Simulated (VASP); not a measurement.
## CsBeCl3: structure and properties in VASP

Wanted: the relaxed cell of CsBeCl3 and its properties. The steps: rough relaxation of the start cell, full relaxation (r2SCAN), single point with fields (r2SCAN), bands along the symmetry lines (r2SCAN), density of states (r2SCAN) and elastic tensor by finite strains (r2SCAN). The cell is invented: it takes the structure of a Materials Project entry for RbSrCl3 (space group 221 there), with some of its atoms replaced by other elements, volume scaled by an estimate. It may not be a known or stable phase. The atoms of the start are displaced at random from the sites of a Pm-3m cell.

Main program and level: VASP 6.6.1; r2SCAN; plane waves and PAW (Cs_sv, Cl, Be); invented cell.

## Step 1: Starting point

Before any relaxation, the start is as follows. It takes space group P1 (No. 1, triclinic). Conventional cell: a = 5.523 Å, b = 5.523 Å, c = 5.523 Å, α = 90.00°, β = 90.00°, γ = 90.00°. Nearest to Cs lie 12 Cl at 3.88 to 3.93 Å. Nearest to Cl lie 2 Be at 2.74 to 2.78 Å and 4 Cs at 3.88 to 3.93 Å. Nearest to Cl lie 2 Be at 2.75 to 2.77 Å and 4 Cs at 3.89 to 3.92 Å. Nearest to Cl lie 2 Be at 2.73 to 2.79 Å and 4 Cs at 3.88 to 3.93 Å. Nearest to Be lie 6 Cl at 2.73 to 2.79 Å. It derives from RbSrCl3. it takes the structure of a Materials Project entry for RbSrCl3 (space group 221 there), with some of its atoms replaced by other elements, volume scaled by an estimate. Farther neighbours and most contacts between anions are not listed.

## Step 2: Rough relaxation of the start cell

The start is only an estimate, so a cheap relaxation brings it near a minimum before any careful run. r2SCAN adds the kinetic-energy density, costs more than a GGA and is run with LASPH.

INCAR

```
SYSTEM = CsBeCl3
PREC = Normal
ENCUT = 400
EDIFF = 1E-05
NELM = 60
ISMEAR = -1
SIGMA = 0.05
LREAL = .FALSE.
ALGO = Normal
METAGGA = R2SCAN
LASPH = .TRUE.
NBANDS = 22
LORBIT = 11
LWAVE = .FALSE.
LCHARG = .FALSE.
KPAR = 2
IBRION = 2
NSW = 40
ISIF = 3
EDIFFG = -0.04
```

POSCAR

```
CsBeCl3
1.0
    5.5231280000      0.0000000000      0.0000000000
    0.0000000000      5.5231280000      0.0000000000
    0.0000000000      0.0000000000      5.5231280000
Cs Cl Be
1 3 1
Direct
    0.4981540000      0.5018630000      0.4982910000
    0.4974310000     -0.0012670000      0.0006570000
    0.0002880000      0.5004220000     -0.0022890000
   -0.0019830000     -0.0044890000      0.5034280000
    0.0013660000      0.0025260000     -0.0017140000
```

KPOINTS

```
Automatic mesh
0
Gamma
3 3 3
0 0 0
```

PAW data sets: Cs_sv, Cl and Be (PBE family, release 64).

Command:

```console
$ mpirun -np 2 vasp_std
```

The log of the run:

```text
[banner, memory and clock lines left out]
running    2 mpi-ranks, on    1 nodes
[...]
|                                                                             |
|               ----> ADVICE to this user running VASP <----                  |
|                                                                             |
|     You enforced a specific xc type in the INCAR file but a different       |
|     [... a line on the potential file left out ...]
|     I HOPE YOU KNOW WHAT YOU ARE DOING!                                     |
|                                                                             |

 LDA part: xc-table for (None), standard interpolation
 POSCAR, INCAR and KPOINTS ok, starting setup
[...]
entering main loop
       N       E                     dE             d eps       ncg     rms          rms(c)
DAV:   1     0.150185660677E+03    0.15019E+03   -0.11518E+04   616   0.994E+02
DAV:   2    -0.438311397931E+02   -0.19402E+03   -0.18414E+03   860   0.201E+02
DAV:   3    -0.621851939392E+02   -0.18354E+02   -0.18274E+02   772   0.738E+01
DAV:   4    -0.624494083569E+02   -0.26421E+00   -0.26391E+00   754   0.110E+01
[...]
DAV:  10    -0.534789739363E+02   -0.14038E-02   -0.29864E-03   782   0.283E-01    0.962E-02
DAV:  11    -0.534787279108E+02    0.24603E-03   -0.79801E-04   772   0.141E-01    0.138E-02
DAV:  12    -0.534787261105E+02    0.18003E-05   -0.52221E-05   766   0.363E-02
   1 F= -.53478726E+02 E0= -.53478726E+02  d E =-.534787E+02
[... from here on, the cycles between the ionic steps are left out ...]
   2 F= -.54936519E+02 E0= -.54936519E+02  d E =-.145779E+01
   4 F= -.55381203E+02 E0= -.55381203E+02  d E =-.190248E+01
   7 F= -.55426614E+02 E0= -.55426614E+02  d E =-.441549E-01
  10 F= -.55399191E+02 E0= -.55399191E+02  d E =-.167319E-01
  13 F= -.55970242E+02 E0= -.55970242E+02  d E =-.587783E+00
  16 F= -.55974076E+02 E0= -.55974076E+02  d E =-.383451E-02
  19 F= -.55985239E+02 E0= -.55985239E+02  d E =-.487993E-02
  22 F= -.56084439E+02 E0= -.56084439E+02  d E =-.104080E+00
  25 F= -.56619135E+02 E0= -.56619135E+02  d E =-.638776E+00
  28 F= -.56800733E+02 E0= -.56800733E+02  d E =-.116950E+00
  31 F= -.57048177E+02 E0= -.57048177E+02  d E =-.128326E+00
  34 F= -.57128125E+02 E0= -.57128125E+02  d E =-.968111E-02
  37 F= -.57147230E+02 E0= -.57147230E+02  d E =-.162071E-01
  39 F= -.57154393E+02 E0= -.57154393E+02  d E =-.639356E-02
  40 F= -.57160033E+02 E0= -.57160033E+02  d E =-.120339E-01
[...]
opt :   2.2894  next Energy=   -57.156699 (dE=-0.870E-02)
```

The job ended after 7.8 min (2 MPI ranks of Intel Xeon 6975P-C (Granite Rapids), shared host; peak memory 0.37 GiB).

The logs omit lines about the potential files and the build; timing stands in the text.

OUTCAR, selected parts (step 2):

```text
 k-point     1 :       0.0000    0.0000    0.0000
  band No.  band energies     occupation
    ...
     12      -2.2877      2.00000
     13      -2.1705      2.00000
     14      -1.8528      2.00000
     15      -1.7531      2.00000
     16      -1.6820      2.00000
     17       4.6979      0.00000
     18       4.7534      0.00000
     19       5.4874      0.00000
     20       5.6698      0.00000
     21       6.8294      0.00000
    ...

  Total        0.1297664      0.1395817      0.0803790     -0.0598923      0.0152230      0.0754406
  in kB        1.3876387      1.4925975      0.8595217     -0.6404502      0.1627850      0.8067131
  external PRESSURE =       1.2465860 kB  Pullay stress =       0.0000000 kB

 POSITION                                       TOTAL-FORCE (eV/Angst)
 -----------------------------------------------------------------------------------
      2.65925      2.54443      2.48837         0.016794      0.035529     -0.052317
      2.49032      5.10768     -0.21959         0.091283     -0.011008      0.080429
      5.26486      2.40208     -0.14665        -0.058388      0.129632      0.025005
      5.32683      5.14301      2.58540        -0.077671     -0.029909     -0.053100
      0.38866      0.43320      4.74181         0.027983     -0.124244     -0.000016
 -----------------------------------------------------------------------------------
    total drift:                                0.001743     -0.001559     -0.004027

  FREE ENERGIE OF THE ION-ELECTRON SYSTEM (eV)
  ---------------------------------------------------
  free  energy   TOTEN  =       -57.1600330088 eV

  energy  without entropy=      -57.1600330087  energy(sigma->0) =      -57.16003301

[... 19 further parts left out ...]
[key lines of the parts left out:]
E-fermi :  -0.3133
```

The relaxation used up its NSW steps before forces and stress met EDIFFG.

The next step goes on from the cell that it reached.

## Step 3: Full relaxation (r2SCAN)

Properties are meant for the cell that this level of theory prefers, so cell and atoms are relaxed first (ISIF = 3) until forces and stress are small; EDIFFG sets the threshold.

INCAR

```
SYSTEM = CsBeCl3
PREC = Accurate
ENCUT = 400
EDIFF = 1E-06
NELM = 100
ISMEAR = -1
SIGMA = 0.05
LREAL = .FALSE.
ALGO = Normal
METAGGA = R2SCAN
LASPH = .TRUE.
NBANDS = 22
LORBIT = 11
LWAVE = .FALSE.
LCHARG = .FALSE.
KPAR = 2
IBRION = 2
NSW = 60
ISIF = 3
EDIFFG = -0.01
```

POSCAR

```
CsBeCl3
1.0
    5.3765966903      0.1929984461     -0.2577207660
    0.1850546805      5.1667290851     -0.2041710437
   -0.2648938551     -0.2216757638      5.4212036329
Cs Cl Be
1 3 1
Direct
    0.5022612064      0.4952203580      0.5015341507
    0.4305004485      0.9732029464      0.0166116081
    0.9661350805      0.4303285697      0.0350848681
    0.9845472045      0.9826889608      0.5607191219
    0.1118120600      0.1176141650      0.8844232511
```

KPOINTS

```
Automatic mesh
0
Gamma
4 5 4
0 0 0
```

Command:

```console
$ mpirun -np 2 vasp_std
```

The log of the run:

```text
[banner, memory and clock lines left out]
running    2 mpi-ranks, on    1 nodes
 distrk:  each k-point on    1 cores,    2 groups
 distr:  one band on    1 cores,    1 groups

 POSCAR found type information on POSCAR CsClBe
 POSCAR found :  3 types and       5 ions
 [... a notice as in an earlier step ...]

 LDA part: xc-table for (None), standard interpolation
 POSCAR, INCAR and KPOINTS ok, starting setup
 FFT: planning ... GRIDC
 FFT: planning ... GRID_SOFT
 FFT: planning ... GRID
 WAVECAR not read
 entering main loop
       N       E                     dE             d eps       ncg     rms          rms(c)
DAV:   1     0.153728521113E+03    0.15373E+03   -0.11756E+04  1848   0.101E+03
DAV:   2    -0.481136638256E+02   -0.20184E+03   -0.19270E+03  2660   0.213E+02
DAV:   3    -0.646527672422E+02   -0.16539E+02   -0.16487E+02  2346   0.717E+01
DAV:   4    -0.648836490450E+02   -0.23088E+00   -0.23069E+00  2292   0.105E+01
DAV:   5    -0.648882996127E+02   -0.46506E-02   -0.46496E-02  2322   0.148E+00    0.705E+00
DAV:   6    -0.571593385251E+02    0.77290E+01   -0.14547E+00  2160   0.843E+00    0.532E+00
DAV:   7    -0.571385036113E+02    0.20835E-01   -0.86418E-01  2346   0.455E+00    0.191E+00
DAV:   8    -0.571433359503E+02   -0.48323E-02   -0.86456E-02  2202   0.169E+00    0.110E+00
DAV:   9    -0.571496006785E+02   -0.62647E-02   -0.11645E-02  2352   0.713E-01    0.252E-01
DAV:  10    -0.571496881716E+02   -0.87493E-04   -0.31646E-04  2232   0.122E-01    0.932E-02
DAV:  11    -0.571500909379E+02   -0.40277E-03   -0.49965E-04  2298   0.168E-01    0.165E-02
DAV:  12    -0.571500878801E+02    0.30578E-05   -0.15109E-05  2334   0.280E-02    0.210E-02
DAV:  13    -0.571500868116E+02    0.10685E-05   -0.25989E-06  2008   0.100E-02    0.342E-03
DAV:  14    -0.571500864512E+02    0.36034E-06   -0.68150E-07  1662   0.471E-03
   1 F= -.57150086E+02 E0= -.57150086E+02  d E =-.571501E+02
 curvature:   0.00 expect dE= 0.000E+00 dE for cont linesearch  0.000E+00
 trial: gam= 0.00000 g(F)=  0.322E-02 g(S)=  0.561E-03 ort = 0.000E+00 (trialstep = 0.100E+01)
 search vector abs. value=  0.378E-02
 bond charge predicted
       N       E                     dE             d eps       ncg     rms          rms(c)
DAV:   1    -0.571525975904E+02   -0.25108E-02   -0.28972E-01  1944   0.284E+00    0.448E-01
DAV:   2    -0.571523148246E+02    0.28277E-03   -0.14346E-02  2328   0.747E-01    0.134E-01
DAV:   3    -0.571519813849E+02    0.33344E-03   -0.76870E-04  2322   0.159E-01    0.804E-02
DAV:   4    -0.571519106530E+02    0.70732E-04   -0.21762E-04  2346   0.818E-02    0.349E-02
DAV:   5    -0.571518998686E+02    0.10784E-04   -0.24502E-05  2334   0.298E-02    0.122E-02
DAV:   6    -0.571518978203E+02    0.20483E-05   -0.24960E-06  2002   0.102E-02    0.730E-03
DAV:   7    -0.571518963362E+02    0.14842E-05   -0.64290E-07  1560   0.563E-03    0.992E-04
DAV:   8    -0.571518961688E+02    0.16735E-06   -0.12798E-07  1422   0.256E-03
   2 F= -.57151896E+02 E0= -.57151896E+02  d E =-.180972E-02
[... from here on, the cycles between the ionic steps are left out ...]
   3 F= -.57151898E+02 E0= -.57151898E+02  d E =-.181173E-02
   4 F= -.57153290E+02 E0= -.57153290E+02  d E =-.139186E-02
   5 F= -.57154967E+02 E0= -.57154967E+02  d E =-.306853E-02
   6 F= -.57155904E+02 E0= -.57155904E+02  d E =-.937235E-03
   7 F= -.57156788E+02 E0= -.57156788E+02  d E =-.182154E-02
   8 F= -.57157339E+02 E0= -.57157339E+02  d E =-.551254E-03
   9 F= -.57158001E+02 E0= -.57158001E+02  d E =-.121241E-02
  10 F= -.57157758E+02 E0= -.57157758E+02  d E =-.969273E-03
  11 F= -.57158153E+02 E0= -.57158153E+02  d E =-.136441E-02
  12 F= -.57158493E+02 E0= -.57158493E+02  d E =-.340238E-03
  13 F= -.57159243E+02 E0= -.57159243E+02  d E =-.109009E-02
  14 F= -.57159557E+02 E0= -.57159557E+02  d E =-.140411E-02
  15 F= -.57159959E+02 E0= -.57159959E+02  d E =-.402161E-03
  16 F= -.57160151E+02 E0= -.57160151E+02  d E =-.594228E-03
  17 F= -.57160458E+02 E0= -.57160458E+02  d E =-.307463E-03
  18 F= -.57160936E+02 E0= -.57160936E+02  d E =-.785120E-03
  19 F= -.57160952E+02 E0= -.57160952E+02  d E =-.800943E-03
  20 F= -.57161092E+02 E0= -.57161092E+02  d E =-.139732E-03
  21 F= -.57161093E+02 E0= -.57161093E+02  d E =-.141290E-03
  22 F= -.57161090E+02 E0= -.57161090E+02  d E =-.138095E-03
  23 F= -.57161091E+02 E0= -.57161091E+02  d E =-.139395E-03
  24 F= -.57161167E+02 E0= -.57161167E+02  d E =-.759255E-04
  25 F= -.57161302E+02 E0= -.57161302E+02  d E =-.210820E-03
  26 F= -.57161317E+02 E0= -.57161317E+02  d E =-.225708E-03
  27 F= -.57161367E+02 E0= -.57161367E+02  d E =-.499749E-04
  28 F= -.57161369E+02 E0= -.57161369E+02  d E =-.522769E-04
 curvature:  -1.31 expect dE=-0.716E-04 dE for cont linesearch -0.371E-09
 trial: gam= 0.74728 g(F)=  0.197E-04 g(S)=  0.348E-04 ort = 0.215E-06 (trialstep = 0.156E+01)
 search vector abs. value=  0.146E-03
 bond charge predicted
       N       E                     dE             d eps       ncg     rms          rms(c)
DAV:   1    -0.571615506879E+02   -0.18134E-03   -0.27707E-02  1848   0.908E-01    0.982E-02
DAV:   2    -0.571614865915E+02    0.64096E-04   -0.11804E-03  2160   0.210E-01    0.457E-02
DAV:   3    -0.571614403619E+02    0.46230E-04   -0.66316E-05  2346   0.490E-02    0.237E-02
DAV:   4    -0.571614369622E+02    0.33997E-05   -0.29906E-05  2250   0.321E-02    0.978E-03
DAV:   5    -0.571614402511E+02   -0.32889E-05   -0.28930E-06  1932   0.108E-02    0.345E-03
DAV:   6    -0.571614407500E+02   -0.49889E-06   -0.36851E-07  1464   0.404E-03
  29 F= -.57161441E+02 E0= -.57161441E+02  d E =-.714340E-04
 trial-energy change:   -0.000071  1 .order   -0.000069   -0.000085   -0.000053
 step:   4.1372(harm=  4.1372)  dis= 0.00419  next Energy=   -57.161482 (dE=-0.113E-03)
 reached required accuracy - stopping structural energy minimisation
```

Elapsed: 18 min, on 2 MPI ranks; peak memory 0.58 GiB.

Parts of OUTCAR (step 3):

```text
  LATTYP: Found a triclinic cell.
 ALAT       =     7.1897825059
 B/A-ratio  =     0.7196423453
 C/A-ratio  =     1.0105733142
 COS(alpha) =     0.0068217949
 COS(beta)  =     0.5054361301
 COS(gamma) =     0.6646765027

The static configuration has the point symmetry C_1 .

 Found     42 irreducible k-points:

   k-points           NKPTS =     42   k-points in BZ     NKDIM =     42   number of bands    NBANDS=     22

   dimension x,y,z NGX =    36 NGY =   36 NGZ =   36
   dimension x,y,z NGXF=    72 NGYF=   72 NGZF=   72

   ENCUT  =  400.0 eV  29.40 Ry    5.42 a.u.   8.78  8.44  8.86*2*pi/ulx,y,z

   NELECT =      32.0000    total number of electrons

 E-fermi :  -0.4360

 k-point     1 :       0.0000    0.0000    0.0000
  band No.  band energies     occupation
    ...
     12      -2.3582      2.00000
     13      -2.2784      2.00000
     14      -1.8637      2.00000
     15      -1.8574      2.00000
     16      -1.7104      2.00000
     17       4.6317      0.00000
     18       4.6627      0.00000
     19       5.5999      0.00000
     20       5.6180      0.00000
     21       6.8383      0.00000
    ...

 k-point     2 :       0.2500    0.0000    0.0000
  band No.  band energies     occupation
    ...
     12      -2.4062      2.00000
     13      -2.2189      2.00000
     14      -2.0328      2.00000
     15      -1.9719      2.00000
     16      -1.7961      2.00000
     17       4.9885      0.00000
     18       5.3129      0.00000
     19       6.0458      0.00000
     20       6.0945      0.00000
     21       6.9235      0.00000
    ...

  Total       -0.0191063     -0.0254395     -0.0279052      0.0040756     -0.0046876      0.0099665
  in kB       -0.2027118     -0.2699047     -0.2960644      0.0432404     -0.0497341      0.1057413
  external PRESSURE =      -0.2562270 kB  Pullay stress =       0.0000000 kB

  energy-cutoff  :      400.00
  volume of cell :      151.01
      direct lattice vectors                 reciprocal lattice vectors
     5.336010131  0.275794696 -0.264420185     0.188305712 -0.008584587  0.009203537
     0.254977074  5.327280557 -0.247854473    -0.009280523  0.188595834  0.009427300
    -0.274338551 -0.280975469  5.350927358     0.008875398  0.008311528  0.187774965

 POSITION                                       TOTAL-FORCE (eV/Angst)
 -----------------------------------------------------------------------------------
      2.70318      2.71000      2.36325        -0.000519     -0.000548      0.003464
      2.55696      5.28910     -0.20818        -0.001276     -0.000365      0.002304
      5.27630      2.57223     -0.21322         0.006527     -0.002823     -0.001384
      5.27865      5.28662      2.52819        -0.005516     -0.000393     -0.007363
      0.38409      0.38344      4.68777         0.000785      0.004130      0.002979
 -----------------------------------------------------------------------------------
    total drift:                               -0.001360     -0.002651      0.004646

  FREE ENERGIE OF THE ION-ELECTRON SYSTEM (eV)
  ---------------------------------------------------
  free  energy   TOTEN  =       -57.1614407500 eV

  energy  without entropy=      -57.1614407499  energy(sigma->0) =      -57.16144075

 reached required accuracy - stopping structural energy minimisation

 total charge
# of ion       s       p       d       tot
------------------------------------------
    1        1.858   4.725   0.018   6.601
    2        1.600   3.613   0.000   5.214
    3        1.600   3.613   0.000   5.214
    4        1.600   3.613   0.000   5.214
    5        0.402   0.648   0.000   1.050
--------------------------------------------------
tot          7.061  16.213   0.018  23.292

[... 1 part as in an earlier step ...]

[... 7 further parts left out ...]
```

The gap is read on the k-mesh alone, so it is an upper bound where the band edges lie off the mesh. The PAW data sets were made with PBE, which is usual practice but a small mismatch for other functionals.

The steps of the relaxation (22 of 29):

```csv
step,energy less that of the first step (eV),largest force (eV/Å),pressure (GPa),volume (Å³)
1,0.0000,0.1447,0.12,149.83
2,-0.0018,0.0621,-0.15,150.33
4,-0.0032,0.0578,-0.10,149.94
5,-0.0049,0.0622,0.01,148.95
6,-0.0058,0.0515,0.02,148.80
8,-0.0073,0.0691,0.04,148.50
9,-0.0079,0.0396,0.03,148.48
10,-0.0077,0.1349,0.01,148.45
12,-0.0084,0.0591,0.03,148.51
13,-0.0092,0.0435,0.08,148.65
14,-0.0095,0.0671,0.16,148.90
16,-0.0101,0.0583,0.02,149.66
17,-0.0104,0.0416,0.03,149.78
18,-0.0108,0.0268,0.05,150.13
20,-0.0110,0.0190,0.00,150.52
21,-0.0110,0.0207,0.00,150.54
22,-0.0110,0.0248,-0.01,150.60
24,-0.0111,0.0166,0.00,150.66
25,-0.0112,0.0178,0.00,150.95
26,-0.0112,0.0227,0.00,151.06
28,-0.0113,0.0119,-0.04,151.16
29,-0.0114,0.0092,-0.03,151.01
```

```csv
cell as run,before,after,change
a (Å),5.386,5.350,-0.7 %
b (Å),5.174,5.339,+3.2 %
c (Å),5.432,5.365,-1.2 %
α (°),94.70,95.80,+1.2 %
β (°),95.62,95.91,+0.3 %
γ (°),85.79,84.18,-1.9 %
volume (Å³/atom),29.97,30.20,+0.8 %
```

The atoms that moved most (Å, as changes of fractional coordinates times the final cell):

```csv
atom,dx,dy,dz,length
Cs1,0.034,0.074,-0.065,0.104
Cl4,-0.072,-0.062,0.032,0.100
Cl2,0.016,-0.009,0.058,0.061
Cl3,0.021,0.023,-0.039,0.050
Be5,0.000,-0.025,0.014,0.029
```

The relaxed structure:

```xyz
5
Lattice="5.3360 0.2758 -0.2644 0.2550 5.3273 -0.2479 -0.2743 -0.2810 5.3509" Properties=species:S:1:pos:R:3 pbc="T T T"
Cs    2.7032    2.7100    2.3633
Cl    2.5570    5.2891   -0.2082
Cl    5.2763    2.5722   -0.2132
Cl    5.2787    5.2866    2.5282
Be    0.3841    0.3834    4.6878
```

A gap read on the k-mesh alone can miss the band edges.

This step gave:

```
electrons                       : 32
bands                           : 22
irreducible k-points            : 42
symmetry operations             : 1
free energy (TOTEN)             : -57.1614 eV
Fermi energy                    : -0.436 eV
pressure                        : -0.02562 GPa
metallic                        : no
valence top at k                : 0.5, 0.4, 0.5
conduction bottom at k          : 0, 0, 0
least direct gap at k           : 0, 0, 0
SCF cycles over all ionic steps : 190
gap on the k-mesh               : 6.103 eV
least direct gap on the k-mesh  : 6.342 eV
```

It ends with a largest force of 0.009 eV/Å and a pressure of -0.03 GPa.

(Continued in part 2 of 4.)

[Lines on the potential files, build, host, timing and source positions are cut from VASP's logs without a mark.]

[Logs are printed without paths, hosts, clocks, repeated set-up lines and the standing remarks that a program may print on its own settings, such as how far it seeks lower states.]

[Hosts, paths, dates, database ids (printed as entryN), source tags and the programs' standing remarks are cut or masked in the printed files.]

[A measured line is paired with the nearest computed mode of its activity, which favours agreement.]

[In band tables of VASP the shares of atoms and orbitals are scaled to a sum of 1 inside the atoms' spheres.]
